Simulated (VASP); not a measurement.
Input of a VASP 6.6.1 run:

INCAR

```
SYSTEM = SbAs
ALGO = Fast ; DIPOL = 0.5 0.5 0.287
EDIFF = 1E-6 ; ENCUT = 520
GGA = PE ; IDIPOL = 3
ISIF = 2 ; ISMEAR = 0
IVDW = 12 ; LASPH = .TRUE.
LCHARG = .FALSE. ; LDIPOL = .TRUE.
LREAL = .FALSE. ; LWAVE = .FALSE.
NBANDS = 18 ; NELM = 80
PREC = Accurate ; SIGMA = 0.1
```

KPOINTS

```
k-points
0
G
  12 12 1
  0 0 0
```

POSCAR

```
SbAs
1.0
    4.9123292402     -0.0000000032      0.0000000000
   -2.4561646173      4.2542019154      0.0000000000
    0.0000000000      0.0000000000     31.3600000000
Sb As
2 2
Direct
    0.0000000000      0.0000000000      0.2601654630
    0.6666666667      0.3333333333      0.3138141288
    0.3333333333      0.6666666667      0.2474775394
    0.3333333333      0.6666666667      0.3265020524
```

Potentials or basis: VASP PAW PBE potentials, release 64 (Sb, As).

Run with:

```sh
$ cat potpaw_PBE.64/Sb/POTCAR potpaw_PBE.64/As/POTCAR > POTCAR
$ mpirun -np 1 vasp_std > vasp.out
```

Problem. Estimate the dispersion energy per atom.

Solution. -0.256 eV.

Problem. Estimate the band gap on the k mesh.

Solution. None (metal or under the smearing width).

Problem. Predict the largest force.

Solution. 0.027 eV/Å.

Forces in eV/Å, atoms in the order of the input:
```
Sb   0.000  0.000  0.004
Sb   0.000  0.000 -0.004
As   0.000  0.000 -0.027
As   0.000  0.000  0.027
```

Spin-orbit coupling is left out, which matters for the levels of Sb.

Timing: the PBE+D3(BJ) single point behind this (4 atoms in its input) took 4.1 min (wall time) on one MPI rank of Intel Xeon 6975P-C (Granite Rapids). The host was shared, so the time is rough.
